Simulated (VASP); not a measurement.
All values below come from LDA (Ceperley-Alder, Perdew-Zunger), VASP's LDA PAW potentials (set 64) (plane waves; VASP). Each cell was relaxed at this level.

Problem. Which of these has an unstable (imaginary) mode at Γ?
(A) Cu2Se, Fm-3m (225)
(B) SnTe, Fm-3m (225)
(C) LiF, Fm-3m (225)
(D) HfPbO3, Pm-3m (221)

Solution. D, HfPbO3, Pm-3m (221). Its optical Γ-point modes are 122i (×3), 105 (×3), 145 (×3), 600 (×3) cm⁻¹.
